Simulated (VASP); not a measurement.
Level of theory: PBEsol GGA, VASP's PBE PAW potentials (set 64) (plane waves; VASP).

Input for VASP

INCAR:
```
ALGO  =  Normal
EDIFF  =  1E-7
ENCUT  =  520
GGA  =  PS
ICHARG  =  11
ISMEAR  =  0
LASPH  =  T
LCHARG  =  F
LMAXMIX  =  4
LORBIT  =  11
LREAL  =  F
LWAVE  =  F
NELM  =  100
PREC  =  Accurate
SIGMA  =  0.05
SYSTEM  =  NbN
```

File KPOINTS:
```
k-points along high-symmetry lines
15
Line-mode
Reciprocal
  0.000000   0.000000   0.000000 ! GAMMA
  0.500000   0.000000   0.500000 ! X

  0.500000   0.000000   0.500000 ! X
  0.625000   0.250000   0.625000 ! U

  0.375000   0.375000   0.750000 ! K
  0.000000   0.000000   0.000000 ! GAMMA

  0.000000   0.000000   0.000000 ! GAMMA
  0.500000   0.500000   0.500000 ! L

  0.500000   0.500000   0.500000 ! L
  0.500000   0.250000   0.750000 ! W

  0.500000   0.250000   0.750000 ! W
  0.500000   0.000000   0.500000 ! X
```

**POSCAR**
```
NbN
1
    0.0000000000     2.1886747134     2.1886747134
    2.1886747134    -0.0000000000     2.1886747134
    2.1886747134     2.1886747134     0.0000000000
Nb N
1 1
Direct
  0.0000000000   1.0000000000   0.0000000000
  0.5000000000   0.5000000000   0.5000000000
```

POTCAR, in this order: Nb_sv N (PBE.64 set). Program: vasp_std. Read from the step before: CHGCAR.

The run wrote:

**OSZICAR**
```
       N       E                     dE             d eps       ncg     rms          rms(c)
DAV:   1     0.169352801682E+03    0.16935E+03   -0.10632E+04  2348   0.147E+03
DAV:   2    -0.109159498469E+02   -0.18027E+03   -0.17377E+03  2753   0.500E+02
DAV:   3    -0.196722360315E+02   -0.87563E+01   -0.83226E+01  3343   0.924E+01
DAV:   4    -0.201720043860E+02   -0.49977E+00   -0.49842E+00  3404   0.215E+01
DAV:   5    -0.201902531045E+02   -0.18249E-01   -0.18239E-01  3546   0.327E+00
DAV:   6    -0.201908036240E+02   -0.55052E-03   -0.55051E-03  3419   0.465E-01
DAV:   7    -0.201908086670E+02   -0.50430E-05   -0.50428E-05  3319   0.401E-02
DAV:   8    -0.201908087542E+02   -0.87204E-07   -0.87466E-07  2559   0.516E-03
   1 F= -.20190809E+02 E0= -.20190406E+02  d E =-.806191E-03
```

File OUTCAR:
```
 val. band max:       13.2398031064   @ k =   0.2143   0.2143   0.2143

 cond. band min:      13.2791168272   @ k =   0.1339   0.1339   0.2679



 k-point     1 :       0.0000    0.0000    0.0000
  band No.  band energies     occupation
      1     -42.2402      2.00000
      2     -17.9069      2.00000
      3     -17.9069      2.00000
      4     -17.9069      2.00000
      5      -3.6025      2.00000
      6      10.6844      2.00000
      7      10.6844      2.00000
      8      10.6844      2.00000
      9      11.9852      2.00000
     10      11.9852      2.00000
     11      11.9852      2.00000
     12      13.8742      0.00000
     13      13.8742      0.00000

 k-point     2 :       0.0357    0.0000    0.0357
  band No.  band energies     occupation
      1     -42.2378      2.00000
      2     -17.9216      2.00000
      3     -17.9115      2.00000
      4     -17.9115      2.00000
      5      -3.5636      2.00000
      6      10.3344      2.00000
      7      10.5682      2.00000
      8      10.5682      2.00000
      9      11.9264      2.00000
     10      12.1633      2.00000
     11      12.1633      2.00000
     12      13.8931      0.00000
     13      14.2080      0.00000

 k-point     3 :       0.0714    0.0000    0.0714
  band No.  band energies     occupation
      1     -42.2308      2.00000
      2     -17.9643      2.00000
      3     -17.9249      2.00000
      4     -17.9249      2.00000
      5      -3.4514      2.00000
      6       9.5807      2.00000
      7      10.3329      2.00000
      8      10.3329      2.00000
      9      11.7585      2.00000
     10      12.5814      2.00000
     11      12.5814      2.00000
     12      13.9490      0.00000
     13      14.8847      0.00000

 k-point     4 :       0.1071    0.0000    0.1071
  band No.  band energies     occupation
      1     -42.2194      2.00000
      2     -18.0313      2.00000
      3     -17.9464      2.00000
      4     -17.9464      2.00000
...
```

The density is held fixed in this step, so its total energy and stress have no physical meaning.

The compound is NbN in the rock salt structure, the cubic δ form, which competes with hexagonal ones. It was relaxed first.
